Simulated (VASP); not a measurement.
# TcRh (P4/mmm) in VASP: notebook

TcRh is run at these levels: PBEsol; tasks: single point, relaxation of cell and atoms.

Everything below comes from runs of VASP 6.6.1. Logs are shortened: lines on timing, memory, paths and dates and some standing lists are left out, and cuts for length are marked.

## 1. The cell of the first run

It takes space group P4/mmm (No. 123, tetragonal). The conventional cell has a = 2.661 Å, b = 2.661 Å, c = 3.867 Å, α = 90.00°, β = 90.00°, γ = 90.00°. Within 3.5 Å of Rh (site symmetry 4/mmm) lie 4 Rh at 2.66 Å and 8 Tc at 2.70 Å. Tc (site symmetry 4/mmm) has 4 Tc at 2.66 Å and 8 Rh at 2.70 Å within 3.5 Å.

## 2. Single point, PBEsol

The input, INCAR:

```
ALGO = Normal ; EDIFF = 1E-6
ENCUT = 520 ; GGA = PS
ISIF = 2 ; ISMEAR = -1
LASPH = True ; LCHARG = True
LELF = True ; LREAL = False
LVHAR = True ; LWAVE = False
NBANDS = 36 ; NELM = 60
PREC = Accurate ; SIGMA = 0.1
```

The input, KPOINTS:

```
k-points
0
Gamma
  7 7 7
```

The input, POSCAR:

```
TcRh
1.0
    3.8669953209      0.0000000000      0.0000000000
    0.0000000000      3.7632188372      0.0000000000
    0.0000000000      0.0000000000      3.7632188372
Rh Tc
2 2
Direct
    0.0000000000      0.0000000000      0.0000000000
    0.0000000000      0.5000000000      0.5000000000
    0.5000000000      0.0000000000      0.5000000000
    0.5000000000      0.5000000000      0.0000000000
```

Potentials or basis: VASP PAW PBE potentials, release 64 (Rh_pv, Tc_pv).

Run with:

```console
$ cat potpaw_PBE.64/Rh_pv/POTCAR potpaw_PBE.64/Tc_pv/POTCAR > POTCAR
$ mpirun -np 1 vasp_std > vasp.out
```

OUTCAR:

```text
EDIFF = 1E-6
   ENCUT = 520
   GGA = PS
   ISIF = 2
   ISMEAR = -1
   LASPH = True
   LREAL = False
   NELM = 60
   PREC = Accurate

 ion  position               nearest neighbor table
   1  0.000  0.000  0.000-   2 2.66   2 2.66   2 2.66   2 2.66   3 2.70   4 2.70   4 2.70   3 2.70
                             3 2.70   4 2.70   3 2.70   4 2.70
   2  0.000  0.500  0.500-   1 2.66   1 2.66   1 2.66   1 2.66   4 2.70   4 2.70   3 2.70   3 2.70
                             3 2.70   4 2.70   4 2.70   3 2.70
   3  0.500  0.000  0.500-   4 2.66   4 2.66   4 2.66   4 2.66   2 2.70   2 2.70   1 2.70   1 2.70
                             1 2.70   2 2.70   1 2.70   2 2.70
   4  0.500  0.500  0.000-   3 2.66   3 2.66   3 2.66   3 2.66   2 2.70   1 2.70   1 2.70   2 2.70
                             1 2.70   2 2.70   2 2.70   1 2.70

  LATTYP: Found a simple tetragonal cell.
 ALAT       =     3.7632188372
 C/A-ratio  =     1.0275765211

  Lattice vectors:

 A1 = (   0.0000000000,   3.7632188372,   0.0000000000)
 A2 = (   0.0000000000,   0.0000000000,   3.7632188372)
 A3 = (   3.8669953209,   0.0000000000,   0.0000000000)

Analysis of symmetry for initial positions (statically):
=====================================================================
 Subroutine PRICEL returns following result:

  LATTYP: Found a simple tetragonal cell.
 ALAT       =     2.6609975589
 C/A-ratio  =     1.4532126525

  Lattice vectors:

 A1 = (   0.0000000000,   1.8816094186,  -1.8816094186)
 A2 = (   0.0000000000,   1.8816094186,   1.8816094186)
 A3 = (   3.8669953209,   0.0000000000,   0.0000000000)

   2 primitive cells build up your supercell.

 Routine SETGRP: Setting up the symmetry group for a
 simple tetragonal supercell.

 Subroutine GETGRP returns: Found 16 space group operations
 (whereof 16 operations were pure point group operations)
 out of a pool of 16 trial point group operations.

The static configuration has the point symmetry D_4h.

Analysis of symmetry for dynamics (positions and initial velocities):
=====================================================================
 Subroutine PRICEL returns following result:

  LATTYP: Found a simple tetragonal cell.
 ALAT       =     2.6609975589
 C/A-ratio  =     1.4532126525

  Lattice vectors:

 A1 = (   0.0000000000,   1.8816094186,  -1.8816094186)
 A2 = (   0.0000000000,   1.8816094186,   1.8816094186)
 A3 = (   3.8669953209,   0.0000000000,   0.0000000000)

   2 primitive cells build up your supercell.

 Routine SETGRP: Setting up the symmetry group for a
 simple tetragonal supercell.

 Subroutine GETGRP returns: Found 16 space group operations
 (whereof 16 operations were pure point group operations)
 out of a pool of 16 trial point group operations.

The dynamic configuration has the point symmetry D_4h.

 Subroutine INISYM returns: Found 16 space group operations
 (whereof 16 operations are pure point group operations),
 and found     2 'primitive' translations

----------------------------------------------------------------------------------------

                                     Primitive cell

  volume of cell :      27.3818

  direct lattice vectors                    reciprocal lattice vectors
     0.000000000  1.881609419 -1.881609419     0.000000000  0.265729962 -0.265729962
     0.000000000  1.881609419  1.881609419     0.000000000  0.265729962  0.265729962
     3.866995321  0.000000000  0.000000000     0.258598710  0.000000000  0.000000000

  length of vectors
     2.660997559  2.660997559  3.866995321     0.375798917  0.375798917  0.258598710

  position of ions in fractional coordinates (direct lattice)
     0.000000000  0.000000000  0.000000000
     0.500000000  0.500000000  0.500000000

  ion indices of the primitive-cell ions
   primitive index   ion index
                 1           1
                 2           3

----------------------------------------------------------------------------------------

 KPOINTS: k-points

Automatic generation of k-mesh.
 Grid dimensions read from file:
 generate k-points for:    7    7    7

 Generating k-lattice:

  Cartesian coordinates                     Fractional coordinates (reciprocal lattice)
     0.036942673  0.000000000  0.000000000     0.142857143  0.000000000  0.000000000
     0.000000000  0.037961423  0.000000000     0.000000000  0.142857143  0.000000000
     0.000000000  0.000000000  0.037961423     0.000000000  0.000000000  0.142857143

  Length of vectors
     0.036942673  0.037961423  0.037961423

  Shift w.r.t. Gamma in fractional coordinates (k-lattice)
     0.000000000  0.000000000  0.000000000

 Subroutine IBZKPT returns following result:
 ===========================================

 Found     40 irreducible k-points:

 Following reciprocal coordinates:
            Coordinates               Weight
  0.000000  0.000000  0.000000      1.000000
  0.142857  0.000000  0.000000      2.000000
  0.285714  0.000000  0.000000      2.000000
  0.428571  0.000000  0.000000      2.000000
  0.000000  0.142857  0.000000      4.000000
  0.142857  0.142857  0.000000      8.000000
[... 16 lines left out ...]
  0.285714  0.285714  0.142857     16.000000
  0.428571  0.285714  0.142857     16.000000
 [... further k-points ...]
   k-points           NKPTS =     40   k-points in BZ     NKDIM =     40   number of bands    NBANDS=     36
   number of dos      NEDOS =    301   number of ions     NIONS =      4
   total plane-waves  NPLWV =  23520
   dimension x,y,z NGX =    30 NGY =   28 NGZ =   28
   dimension x,y,z NGXF=    60 NGYF=   56 NGZF=   56
   ions per type =               2   2
   NGX,Y,Z   is equivalent  to a cutoff of  12.90, 12.37, 12.37 a.u.
   NGXF,Y,Z  is equivalent  to a cutoff of  25.79, 24.74, 24.74 a.u.
 SYSTEM =  unknown system
   PREC   = accura    normal or accurate (medium, high low for compatibility)
   ISTART =      0    job   : 0-new  1-cont  2-samecut
   ICHARG =      2    charge: 1-file 2-atom 10-const
   ISPIN  =      1    spin polarized calculation?
   LNONCOLLINEAR =      F non collinear calculations
   LSORBIT =      F    spin-orbit coupling
   LASPH  =      T    aspherical Exc in radial PAW
   ENCUT  =  520.0 eV  38.22 Ry    6.18 a.u.   7.19  7.00  7.00*2*pi/ulx,y,z
   NELM   =     60;   NELMIN=  2; NELMDL= -5     # of ELM steps
   EDIFF  = 0.1E-05   stopping-criterion for ELM
   LREAL  =      F    real-space projection
   EDIFFG = 0.1E-04   stopping-criterion for IOM
   NSW    =      0    number of steps for IOM
   IBRION =     -1    ionic relax: 0-MD 1-quasi-New 2-CG
   NFREE  =      0    steps in history (QN), initial steepest desc. (CG)
   ISIF   =      2    stress and relaxation
   ISYM   =      2    0-nonsym 1-usesym 2-fastsym
   POTIM  = 0.5000    time-step for ionic-motion
   TEBEG  =    0.0;   TEEND  =   0.0 temperature during run
   PSTRESS=    0.0 pullay stress
   NELECT =      56.0000    total number of electrons
   NUPDOWN=      -1.0000    fix difference up-down
   EMIN   =  10.00;   EMAX   =-10.00  energy-range for DOS
   EFERMI =   0.00;   METHOD = LEGACY
   ISMEAR =    -1;   SIGMA  =   0.10  broadening in eV -4-tet -1-fermi 0-gaus
   EFERMI_NEDOS =   21; number of points for ismear=-14 and -15
   IALGO  =     38    algorithm
   IMIX   =      4    mixing-type and parameters
     AMIX     =   0.40;   BMIX     =  1.00
     AMIX_MAG =   1.60;   BMIX_MAG =  1.00
  volume/ion in A,a.u.               =      13.69        92.39
  Fermi-wavevector in a.u.,A,eV,Ry     =   1.649327  3.116775 37.011629  2.720278
  Thomas-Fermi vector in A             =   2.738465
   LORBIT       =      0    0 simple, 1 ext, 2 COOP (PROOUT), +10 PAW based schemes
   GGA     = PS    functional components
   LHFCALC =     F    Hartree Fock is set to
   AEXX    =    0.0000 exact exchange contribution
   IVDW    =     0    specifies the selected vdW correction
   LEPSILON=     F    determine dielectric tensor
   LRPA    =     F    only Hartree local field effects (RPA)
 non-spin polarized calculation
  energy-cutoff  :      520.00
  volume of cell :       54.76
 maximum number of plane-waves:      1488
 NGX is ok and might be reduce to    30
   NGX = 15   NGY = 13   NGZ = 13

 number of electron      56.0000013 magnetization

 Free energy of the ion-electron system (eV)
  ---------------------------------------------------
  ext. energy  EPLUGINS =         0.00000000
  ---------------------------------------------------
  free energy    TOTEN  =       -39.20606331 eV

  energy without entropy =      -39.05822568  energy(sigma->0) =      -39.13214449

 E-fermi :  12.7939     XC(G=0): -14.2347

 val. band max:       12.7918006286   @ k =   0.2857   0.4286   0.1429
 cond. band min:      12.8222168349   @ k =   0.1429   0.1429   0.1429
 fundamental gap:      0.0304162063
 Fermi energy:        12.7938671487

 k-point     1 :       0.0000    0.0000    0.0000
  band No.  band energies     occupation
      1     -34.1481      2.00000
      2     -34.1481      2.00000
      3     -34.0659      2.00000
      4     -33.9508      2.00000
      5     -33.7552      2.00000
      6     -33.7552      2.00000
[... 28 lines left out ...]
     35      16.4443      0.00000
     36      16.4827      0.00000

 k-point     2 :       0.1429    0.0000    0.0000
  band No.  band energies     occupation
      1     -34.1469      2.00000
      2     -34.1469      2.00000
      3     -34.0625      2.00000
      4     -33.9521      2.00000
      5     -33.7547      2.00000
      6     -33.7547      2.00000
[... 28 lines left out ...]
     35      17.9708      0.00000
     36      17.9708      0.00000

 k-point     3 :       0.2857    0.0000    0.0000
  band No.  band energies     occupation
      1     -34.1440      2.00000
      2     -34.1440      2.00000
      3     -34.0548      2.00000
      4     -33.9549      2.00000
      5     -33.7536      2.00000
      6     -33.7536      2.00000
[... 28 lines left out ...]
     35      20.1147      0.00000
     36      20.1147      0.00000

 k-point     4 :       0.4286    0.0000    0.0000
  band No.  band energies     occupation
      1     -34.1417      2.00000
      2     -34.1417      2.00000
      3     -34.0486      2.00000
      4     -33.9572      2.00000
      5     -33.7528      2.00000
      6     -33.7528      2.00000
[... 28 lines left out ...]
     35      22.1850      0.00000
     36      22.1850      0.00000

 k-point     5 :       0.0000    0.1429    0.0000
  band No.  band energies     occupation
      1     -34.1296      2.00000
      2     -34.1290      2.00000
      3     -34.0593      2.00000
      4     -33.9556      2.00000
      5     -33.7757      2.00000
      6     -33.7750      2.00000
[... 655 lines left out ...]
 k-point    22 :       0.1429    0.2857    0.1429
  band No.  band energies     occupation
      1     -34.1443      2.00000
      2     -34.0364      2.00000
      3     -33.9838      2.00000
      4     -33.9740      2.00000
      5     -33.9261      2.00000
      6     -33.7613      2.00000
[... 28 lines left out ...]
     35      19.3061      0.00000
     36      19.7025      0.00000

 k-point    23 :       0.2857    0.2857    0.1429
  band No.  band energies     occupation
      1     -34.1451      2.00000
      2     -34.0355      2.00000
      3     -33.9829      2.00000
      4     -33.9783      2.00000
      5     -33.9278      2.00000
      6     -33.7607      2.00000
[... 28 lines left out ...]
     35      17.2617      0.00000
     36      20.2755      0.00000

 k-point    24 :       0.4286    0.2857    0.1429
  band No.  band energies     occupation
      1     -34.1458      2.00000
      2     -34.0343      2.00000
      3     -33.9835      2.00000
      4     -33.9803      2.00000
      5     -33.9296      2.00000
      6     -33.7603      2.00000
[... 28 lines left out ...]
     35      18.5825      0.00000
     36      19.6566      0.00000

 [... further k-points ...]

------------------------ aborting loop because EDIFF is reached ----------------------------------------

  FORCE on cell =-STRESS in cart. coord.  units (eV):
  Direction    XX          YY          ZZ          XY          YZ          ZX
  --------------------------------------------------------------------------------------
  -------------------------------------------------------------------------------------
  Total       -0.1378867     -0.1379337     -0.1379337      0.0000000      0.0000000      0.0000000
  in kB       -4.0340427     -4.0354155     -4.0354155      0.0000000      0.0000000      0.0000000
  external PRESSURE =      -4.0349579 kB  Pullay stress =       0.0000000 kB

 VOLUME and BASIS-vectors are now :
 -----------------------------------------------------------------------------
  energy-cutoff  :      520.00
  volume of cell :       54.76
      direct lattice vectors                 reciprocal lattice vectors
     3.866995321  0.000000000  0.000000000     0.258598710  0.000000000  0.000000000
     0.000000000  3.763218837  0.000000000     0.000000000  0.265729962  0.000000000
     0.000000000  0.000000000  3.763218837     0.000000000  0.000000000  0.265729962

 POSITION                                       TOTAL-FORCE (eV/Angst)
 -----------------------------------------------------------------------------------
      0.00000      0.00000      0.00000        -0.000000      0.000000      0.000000
      0.00000      1.88161      1.88161        -0.000000      0.000000      0.000000
      1.93350      0.00000      1.88161         0.000000     -0.000000     -0.000000
      1.93350      1.88161      0.00000         0.000000      0.000000      0.000000
 -----------------------------------------------------------------------------------
    total drift:                                0.000000      0.000000     -0.000000

  FREE ENERGIE OF THE ION-ELECTRON SYSTEM (eV)
  ---------------------------------------------------
  free  energy   TOTEN  =       -39.2060633050 eV

  energy  without entropy=      -39.0582256826  energy(sigma->0) =      -39.13214449
```

Wall time 1.8 min (1 thread of Intel Xeon 8259CL, shared host); peak memory 0.2 GiB.

What came out:

```yaml
Free_energy: -39.2061 eV
Pressure: -0.4 GPa
Band_gap_on_the_k_mesh: zero (bands 28 and 29 overlap by 2.50 eV)
```

Caveat: the PAW data sets were made with another functional, which shifts forces and pressure a little.

## 3. Relaxation of cell and atoms, PBEsol

This run uses another cell than the first one, of 13.99 Å³/atom.

The input, INCAR:

```
SYSTEM = TcRh
ALGO = Normal ; EDIFF = 1E-6
EDIFFG = -0.02 ; ENCUT = 600
GGA = PS ; IBRION = 2
ISIF = 3 ; ISMEAR = -1
LASPH = .True. ; LCHARG = .False.
LREAL = .False. ; LWAVE = .False.
NELM = 100 ; NSW = 60
PREC = Accurate ; SIGMA = 0.1
```

The input, KPOINTS:

```
k-points
0
Gamma
  7 7 7
  0 0 0
```

The input, POSCAR:

```
TcRh
1.0
    3.8250000000      0.0000000000      0.0000000000
    0.0000000000      3.8250000000      0.0000000000
    0.0000000000      0.0000000000      3.8250000000
Rh Tc
2 2
Direct
    0.0000000000      0.0000000000      0.0000000000
    0.0000000000      0.5000000000      0.5000000000
    0.5000000000      0.0000000000      0.5000000000
    0.5000000000      0.5000000000      0.0000000000
```

Potentials or basis: VASP PAW PBE potentials, release 64 (Rh_pv, Tc_pv).

Run with:

```console
$ cat potpaw_PBE.64/Rh_pv/POTCAR potpaw_PBE.64/Tc_pv/POTCAR > POTCAR
$ mpirun -np 1 vasp_std > vasp.out
```

It took 6.5 min on 1 thread of Intel Xeon 8259CL, shared host; peak memory 0.24 GiB.

The run converged. Its results:

| Item | Value |
| --- | --- |
| Free energy | -39.2089 eV |
| Relaxed volume | 13.67 Å³/atom |
| Relaxed cell | a = 3.865 Å, b = 3.761 Å, c = 3.761 Å, α = 90.00°, β = 90.00°, γ = 90.00° |
| Space group after relaxing (to 0.1 Å) | P4/mmm (No. 123) |
| Energy gained by relaxing | 13.2 meV/atom |
| Ionic steps | 6 |
| Pressure after relaxing | 0.1 GPa |
| Band gap on the k mesh | zero (bands 28 and 29 overlap by 2.51 eV) |

The path:
```tsv
step	energy change (eV)	largest force (eV/Å)	pressure (GPa)	volume (Å³)
1	0.0000	0.0000	-6.85	55.96
2	0.1974	0.0000	24.51	51.24
3	-0.0415	0.0000	1.03	54.52
4	-0.0415	0.0000	1.26	54.49
5	-0.0520	0.0000	-0.16	54.73
6	-0.0527	0.0000	0.08	54.68
```

Final structure:
```xyz
4
Lattice="3.8652 0.0000 0.0000 0.0000 3.7612 0.0000 0.0000 0.0000 3.7612" Properties=species:S:1:pos:R:3 pbc="T T T"
Rh    0.0000    0.0000    0.0000
Rh    3.8652    1.8806    1.8806
Tc    1.9326    0.0000    1.8806
Tc    1.9326    1.8806    3.7612
```

Levels at points of the mesh, in eV from the Fermi level:
```
           k point  band 26  band 27  band 28  band 29  band 30  band 31
(0.00, 0.00, 0.00)     1.04     2.01     2.01     2.18     2.20     2.32
```

Caveat: the PAW data sets were made with another functional, which shifts forces and pressure a little.
